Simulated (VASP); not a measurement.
VASP input:

### KPOINTS
```
K-points
0
G
8 8 4
```

### INCAR
```
SYSTEM = ZnSe
PREC = Accurate; ENCUT = 300; LREAL = F
LASPH = T
EDIFF = 1E-6; NELM = 100; ALGO = Normal
LMAXMIX = 4
ISMEAR = -1; SIGMA = 0.136
GGA = PS
ISIF = 2
LWAVE = F; LCHARG = F
```

### POSCAR
```
ZnSe
1
    3.9004000000     0.0000000000     0.0000000000
   -1.9502000000     3.3778450000     0.0000000000
    0.0000000000     0.0000000000     6.3994000000
Zn Se
2 2
Direct
  0.3333330000   0.6666670000   0.0000000000
  0.6666670000   0.3333330000   0.5000000000
  0.3333330000   0.6666670000   0.3850000000
  0.6666670000   0.3333330000   0.8850000000
```

POTCAR, in this order: Zn Se (PBE.64 set). Program: vasp_std.

### Question
Translate this PBEsol calculation to Quantum ESPRESSO's pw.x.

### Answer
One equivalent input (not run):
```
&CONTROL
  calculation = 'scf'
  pseudo_dir = './pseudo'
  outdir = './out'
  tprnfor = .true.
  tstress = .true.
/
&SYSTEM
  ibrav = 0
  nat = 4
  ntyp = 2
  ecutwfc = 86
  occupations = 'smearing'
  smearing = 'fermi-dirac'
  degauss = 0.009996
  input_dft = 'pbesol'
/
&ELECTRONS
  conv_thr = 7.3e-08
  electron_maxstep = 100
/
ATOMIC_SPECIES
  Zn 65.380 Zn.upf
  Se 78.971 Se.upf
CELL_PARAMETERS angstrom
     3.9004000    0.0000000    0.0000000
    -1.9502000    3.3778450    0.0000000
     0.0000000    0.0000000    6.3994000
ATOMIC_POSITIONS crystal
  Zn   0.3333330  0.6666670  0.0000000
  Zn   0.6666670  0.3333330  0.5000000
  Se   0.3333330  0.6666670  0.3850000
  Se   0.6666670  0.3333330  0.8850000
K_POINTS automatic
  8 8 4 0 0 0
```
The two are equivalent in intent, not identical: the potentials are each code's own (VASP's PAW set, PseudoDojo norm-conserving files in pw.x), so ENCUT and ecutwfc are chosen apart and not converted; conv_thr bounds pw.x's estimated SCF error, while EDIFF bounds the energy change between steps.

The structure comes from a measured ZnSe entry (P6_3mc) of the Crystallography Open Database, whose conditions weren't checked. The cell was not relaxed at this level, and its volume differs by -5.9 % from the start's.
